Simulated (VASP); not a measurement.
Consider the following.

```xyz
4
Lattice="4.4869 2.4904 2.4904 2.4904 4.4869 2.4904 2.4904 2.4904 4.4869" Properties=species:S:1:pos:R:3 pbc="T T T"
Fe     0.0000     0.0000     0.0000
Fe     4.7339     4.7339     4.7339
O      2.3670     2.3670     2.3670
O      7.1009     7.1009     7.1009
```
Starting moments (μB, in the order of the record's atoms Fe Fe O O): 3.3 -3.3 0.0 0.0.

The numbers are results of optB86b-vdW, VASP's PBE PAW potentials (set 64) (plane waves; VASP), not measurements. Numerical set-up: 520 eV cut-off, Gaussian smearing of 0.050 eV, potentials Fe O.

Question: Estimate the cell moment, band gap (along the path) with the smallest direct gap where there is one.

Answer: 
```json
{
 "band gap (along the path)": "none (metal, semimetal or under 0.01 eV)",
 "cell_moment": "0.00 μB"
}
```

Only differences to runs with the same potentials and settings are physical.

The compound is FeO in the rock salt, AFM-II order structure. It was relaxed first, which changed the volume by -7 %.
